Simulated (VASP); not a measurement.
# In20AsP20H3 in VASP: single point with PBE+D3(BJ)

Aim: the single point of In20AsP20H3 with PBE+D3(BJ).

Everything below comes from runs of VASP 6.6.1. Logs are shortened: lines on timing, memory, paths and dates and some standing lists are left out, and cuts for length are marked.

## Step 1: The structure

The cell holds a slab with vacuum, 44 atoms: a = 8.300 Å, b = 11.738 Å, c = 23.800 Å, α = 90.00°, β = 90.00°, γ = 90.00°.

The cell was built by a generator and needn't be a form met in nature.

## Step 2: Single point, PBE+D3(BJ)

INCAR reads:

```
SYSTEM = In20AsP20H3
  PREC = Accurate
  ENCUT = 400
  EDIFF = 1E-6
  ISMEAR = 0
  SIGMA = 0.05
  LREAL = Auto
  LASPH = .TRUE.
  NELM = 100
  ALGO = Normal
  ISIF = 2
  LWAVE = .FALSE.
  LCHARG = .FALSE.
  GGA = PE
  IVDW = 12
  ISYM = 0
```

KPOINTS reads:

```
Automatic mesh
0
G
  2 2 1
  0 0 0
```

POSCAR reads:

```
In20AsP20H3
1.0
    8.3000193976      0.0000000000      0.0000000000
    0.0000000000     11.7380000000      0.0000000000
    0.0000000000      0.0000000000     23.8000193976
In P As H
20 20 1 3
Direct
    0.0000000000      0.0000000000      0.1050419312
    0.7500000000      0.2500000000      0.1922269378
    0.2500000000      0.2500000000      0.1922269378
    0.5000000000      0.0000000000      0.1050419312
    0.5000000000      0.0000000000      0.2794119445
    0.2500000000      0.2500000000      0.3665969511
    0.7500000000      0.2500000000      0.3665969511
    0.0000000000      0.0000000000      0.2794119445
    0.0000000000      0.0000000000      0.4537819578
    0.5000000000      0.0000000000      0.4537819578
    0.0000000000      0.5000000000      0.1050419312
    0.7500000000      0.7500000000      0.1922269378
    0.2500000000      0.7500000000      0.1922269378
    0.5000000000      0.5000000000      0.1050419312
    0.5000000000      0.5000000000      0.2794119445
    0.2500000000      0.7500000000      0.3665969511
    0.7500000000      0.7500000000      0.3665969511
    0.0000000000      0.5000000000      0.2794119445
    0.0000000000      0.5000000000      0.4537819578
    0.5000000000      0.5000000000      0.4537819578
    0.0000000000      0.3750000000      0.1922269378
    0.5000000000      0.3750000000      0.1922269378
    0.7500000000      0.1250000000      0.1050419312
    0.2500000000      0.1250000000      0.1050419312
    0.5000000000      0.3750000000      0.3665969511
    0.0000000000      0.3750000000      0.3665969511
    0.2500000000      0.1250000000      0.2794119445
    0.7500000000      0.1250000000      0.2794119445
    0.7500000000      0.1250000000      0.4537819578
    0.2500000000      0.1250000000      0.4537819578
    0.0000000000      0.8750000000      0.1922269378
    0.5000000000      0.8750000000      0.1922269378
    0.7500000000      0.6250000000      0.1050419312
    0.2500000000      0.6250000000      0.1050419312
    0.5000000000      0.8750000000      0.3665969511
    0.0000000000      0.8750000000      0.3665969511
    0.2500000000      0.6250000000      0.2794119445
    0.7500000000      0.6250000000      0.2794119445
    0.7500000000      0.6250000000      0.4537819578
    0.2500000000      0.6250000000      0.4537819578
    0.5000000000      0.5000000000      0.5766053871
    0.6116274969      0.4332459050      0.6133609816
    0.5259429700      0.6017346496      0.6133609829
    0.3624295347      0.4650194456      0.6133609888
```

Potentials or basis: VASP PAW PBE potentials, release 64 (In_d, P, As, H).

Run with:

```sh
$ cat potpaw_PBE.64/In_d/POTCAR potpaw_PBE.64/P/POTCAR potpaw_PBE.64/As/POTCAR potpaw_PBE.64/H/POTCAR > POTCAR
$ mpirun -np 8 vasp_std > vasp.out
```

OUTCAR:

```text
SYSTEM = In20AsP20H3
   PREC = Accurate
   ENCUT = 400
   EDIFF = 1E-6
   ISMEAR = 0
   LREAL = Auto
   LASPH = .TRUE.
   NELM = 100
   ISIF = 2
   GGA = PE
   IVDW = 12
   ISYM = 0
 IVDW          = 12

 ion  position               nearest neighbor table
   1  0.000  0.000  0.105-  31 2.54  24 2.54  23 2.54
   2  0.750  0.250  0.192-  23 2.54  22 2.54  21 2.54  28 2.54
   3  0.250  0.250  0.192-  24 2.54  22 2.54  21 2.54  27 2.54
   4  0.500  0.000  0.105-  32 2.54  24 2.54  23 2.54
   5  0.500  0.000  0.279-  35 2.54  28 2.54  27 2.54  32 2.54
   6  0.250  0.250  0.367-  27 2.54  26 2.54  25 2.54  30 2.54
   7  0.750  0.250  0.367-  28 2.54  26 2.54  25 2.54  29 2.54
   8  0.000  0.000  0.279-  36 2.54  28 2.54  27 2.54  31 2.54
   9  0.000  0.000  0.454-  29 2.54  30 2.54  36 2.54
  10  0.500  0.000  0.454-  29 2.54  30 2.54  35 2.54
  11  0.000  0.500  0.105-  21 2.54  33 2.54  34 2.54
  12  0.750  0.750  0.192-  33 2.54  32 2.54  31 2.54  38 2.54
  13  0.250  0.750  0.192-  34 2.54  32 2.54  31 2.54  37 2.54
  14  0.500  0.500  0.105-  22 2.54  33 2.54  34 2.54
  15  0.500  0.500  0.279-  25 2.54  37 2.54  38 2.54  22 2.54
  16  0.250  0.750  0.367-  37 2.54  36 2.54  35 2.54  40 2.54
  17  0.750  0.750  0.367-  38 2.54  36 2.54  35 2.54  39 2.54
[... 13 lines left out ...]
  31  0.000  0.875  0.192-   1 2.54  12 2.54  13 2.54   8 2.54
  32  0.500  0.875  0.192-   4 2.54  12 2.54  13 2.54   5 2.54
  33  0.750  0.625  0.105-  12 2.54  11 2.54  14 2.54
  34  0.250  0.625  0.105-  13 2.54  11 2.54  14 2.54
  35  0.500  0.875  0.367-   5 2.54  16 2.54  17 2.54  10 2.54
  36  0.000  0.875  0.367-   8 2.54  16 2.54  17 2.54   9 2.54
  37  0.250  0.625  0.279-  16 2.54  15 2.54  18 2.54  13 2.54
  38  0.750  0.625  0.279-  17 2.54  15 2.54  18 2.54  12 2.54
  39  0.750  0.625  0.454-  19 2.54  20 2.54  17 2.54
  40  0.250  0.625  0.454-  19 2.54  20 2.54  16 2.54
  41  0.500  0.500  0.577-  44 1.50  43 1.50  42 1.50  20 2.92
  42  0.612  0.433  0.613-  41 1.50
  43  0.526  0.602  0.613-  41 1.50
  44  0.362  0.465  0.613-  41 1.50

IMPORTANT INFORMATION: All symmetrisations will be switched off!
NOSYMM: (Re-)initialisation of all symmetry stuff for point group C_1.

----------------------------------------------------------------------------------------

                                     Primitive cell

  volume of cell :    2318.7318

  direct lattice vectors                    reciprocal lattice vectors
     8.300019398  0.000000000  0.000000000     0.120481646  0.000000000  0.000000000
     0.000000000 11.738000000  0.000000000     0.000000000  0.085193389  0.000000000
     0.000000000  0.000000000 23.800019398     0.000000000  0.000000000  0.042016772

  length of vectors
     8.300019398 11.738000000 23.800019398     0.120481646  0.085193389  0.042016772

  position of ions in fractional coordinates (direct lattice)
     0.000000000  0.000000000  0.105041931
     0.750000000  0.250000000  0.192226938
     0.250000000  0.250000000  0.192226938
[... 153 lines left out ...]
   EFERMI =   0.00;   METHOD = LEGACY
   ISMEAR =     0;   SIGMA  =   0.05  broadening in eV -4-tet -1-fermi 0-gaus
   EFERMI_NEDOS =   21; number of points for ismear=-14 and -15
   IALGO  =     38    algorithm
   IMIX   =      4    mixing-type and parameters
     AMIX     =   0.40;   BMIX     =  1.00
     AMIX_MAG =   1.60;   BMIX_MAG =  1.00
  volume/ion in A,a.u.               =      52.70       355.63
  Fermi-wavevector in a.u.,A,eV,Ry     =   0.886354  1.674966 10.689058  0.785624
  Thomas-Fermi vector in A             =   2.007509
   LORBIT       =      0    0 simple, 1 ext, 2 COOP (PROOUT), +10 PAW based schemes
   GGA     = PE    functional components
   LHFCALC =     F    Hartree Fock is set to
   AEXX    =    0.0000 exact exchange contribution
   IVDW    =    12    specifies the selected vdW correction
   LEPSILON=     F    determine dielectric tensor
   LRPA    =     F    only Hartree local field effects (RPA)
 non-spin polarized calculation
 Gauss-broadening in eV      SIGMA  =   0.05
  energy-cutoff  :      400.00
  volume of cell :     2318.73
 maximum number of plane-waves:     42137
   NGX = 27   NGY = 39   NGZ = 77

 number of electron     367.9999920 magnetization

 Free energy of the ion-electron system (eV)
  ---------------------------------------------------
  ext. energy  EPLUGINS =         0.00000000
  ---------------------------------------------------
  free energy    TOTEN  =      -170.06417843 eV

  energy without entropy =     -170.06417824  energy(sigma->0) =     -170.06417833

 E-fermi :  -0.0049     XC(G=0):  -4.8898

 val. band max:       -0.1782472465   @ k =   0.0000   0.0000   0.0000
 cond. band min:       0.1627022770   @ k =   0.0000   0.0000   0.0000
 fundamental gap:      0.3409495234
 Fermi energy:        -0.0049474261

 k-point     1 :       0.0000    0.0000    0.0000
  band No.  band energies     occupation
      1     -14.6358      2.00000
      2     -14.6290      2.00000
      3     -14.6211      2.00000
      4     -14.6180      2.00000
      5     -14.6144      2.00000
      6     -14.6106      2.00000
[... 785 lines left out ...]
    195       2.5717      0.00000
    196       2.5835      0.00000
 [bands above 196 left out]

------------------------ aborting loop because EDIFF is reached ----------------------------------------

 Edisp (eV)   -9.86429

 E8    (eV) :    -4.4855

  FORCE on cell =-STRESS in cart. coord.  units (eV):
  Direction    XX          YY          ZZ          XY          YZ          ZX
  --------------------------------------------------------------------------------------
  -------------------------------------------------------------------------------------
  Total       1.16170    -5.08136     9.82172     0.00191    -0.68718    -0.04175
  in kB       0.80270    -3.51108     6.78653     0.00132    -0.47482    -0.02885
  external pressure =        1.36 kB  Pullay stress =        0.00 kB

 VOLUME and BASIS-vectors are now :
 -----------------------------------------------------------------------------
  energy-cutoff  :      400.00
  volume of cell :     2318.73
      direct lattice vectors                 reciprocal lattice vectors
     8.300019398  0.000000000  0.000000000     0.120481646  0.000000000  0.000000000
     0.000000000 11.738000000  0.000000000     0.000000000  0.085193389  0.000000000
     0.000000000  0.000000000 23.800019398     0.000000000  0.000000000  0.042016772

 POSITION                                       TOTAL-FORCE (eV/Angst)
 -----------------------------------------------------------------------------------
      0.00000      0.00000      2.50000        -0.000066      1.015595      0.971209
      6.22501      2.93450      4.57500        -0.002671     -0.370109      0.157441
      2.07500      2.93450      4.57500         0.002615     -0.370004      0.157279
      4.15001      0.00000      2.50000         0.000012      1.018731      0.964129
      4.15001      0.00000      6.65001         0.000027      0.433295      0.008941
      2.07500      2.93450      8.72501        -0.002326     -0.371395     -0.152515
[... 36 lines left out ...]
      4.36534      7.06316     14.59800         0.135444      0.752105     -0.062602
      3.00817      5.45840     14.59800        -0.743705     -0.296939      0.131459
 -----------------------------------------------------------------------------------
    total drift:                                0.001250      0.008059     -0.003534

  FREE ENERGIE OF THE ION-ELECTRON SYSTEM (eV)
  ---------------------------------------------------
  free  energy   TOTEN  =      -179.9284730760 eV

  energy  without entropy=     -179.9284728870  energy(sigma->0) =     -179.92847298
```

stdout:

```text
POSCAR found type information on POSCAR InP AsH
 POSCAR found :  4 types and      44 ions
 scaLAPACK will be used
 -----------------------------------------------------------------------------
|                                                                             |
|           W    W    AA    RRRRR   N    N  II  N    N   GGGG   !!!           |
|           W    W   A  A   R    R  NN   N  II  NN   N  G    G  !!!           |
|           W    W  A    A  R    R  N N  N  II  N N  N  G       !!!           |
|           W WW W  AAAAAA  RRRRR   N  N N  II  N  N N  G  GGG   !            |
|           WW  WW  A    A  R   R   N   NN  II  N   NN  G    G                |
|           W    W  A    A  R    R  N    N  II  N    N   GGGG   !!!           |
|                                                                             |
|     For optimal performance we recommend to set                             |
|     This setting can greatly improve the performance of VASP for DFT.       |
|     The default, NCORE=1 might be grossly inefficient on modern             |
|     multi-core architectures or massively parallel machines. Do your        |
|     Unfortunately you need to use the default for GW and RPA                |
|     calculations (for HF NCORE is supported but not extensively tested      |
|     yet).                                                                   |
|                                                                             |
 -----------------------------------------------------------------------------

 LDA part: xc-table for (Slater+PW92), standard interpolation
 POSCAR, INCAR and KPOINTS ok, starting setup
 FFT: planning ... GRIDC
 FFT: planning ... GRID_SOFT
 FFT: planning ... GRID
 WAVECAR not read
 entering main loop
```

Wall time 7.8 min (8 MPI ranks of AMD EPYC 9R45 (Zen 5), shared host); peak memory 0.47 GiB.

What came out:

- Free energy: -179.9285 eV
- Largest force: 1.420 eV/Å
- Band gap on the k mesh: 0.34 eV, direct
- Dispersion energy per atom: -0.224 eV

Forces on the atoms (eV/Å):
```
In   0.000  1.016  0.971
In  -0.003 -0.370  0.157
In   0.003 -0.370  0.157
In   0.000  1.019  0.964
In   0.000  0.433  0.009
In  -0.002 -0.371 -0.153
In   0.002 -0.372 -0.152
In   0.000  0.416  0.044
In  -0.001  1.001 -1.000
In   0.001  1.003 -0.975
In   0.000  1.023  0.967
In   0.002 -0.379  0.159
In  -0.002 -0.379  0.159
In   0.000  1.021  0.978
In   0.000  0.434  0.013
In  -0.083 -0.398 -0.058
In   0.083 -0.398 -0.059
In   0.000  0.430  0.001
In  -0.003  1.057 -0.947
In   0.002  1.040 -0.841
P    0.000 -0.547 -0.243
P    0.000 -0.555 -0.262
P   -0.001 -0.270 -1.246
P    0.001 -0.270 -1.246
P    0.000 -0.584  0.254
P    0.001 -0.529  0.243
P    0.010 -0.080 -0.005
P   -0.009 -0.079 -0.005
P   -0.006 -0.254  1.263
P    0.006 -0.254  1.263
P    0.000 -0.545 -0.247
P    0.000 -0.547 -0.243
P   -0.003 -0.271 -1.249
P    0.003 -0.270 -1.249
P    0.000 -0.539  0.243
P    0.000 -0.502  0.179
P   -0.001 -0.088 -0.011
P    0.001 -0.088 -0.012
P    0.018 -0.183  1.088
P   -0.007 -0.180  1.094
As  -0.011 -0.150 -0.239
H    0.608 -0.526  0.168
H    0.135  0.752 -0.063
H   -0.744 -0.297  0.131
```

Caveat: spin-orbit coupling is left out, which moves the levels of the heavy elements.
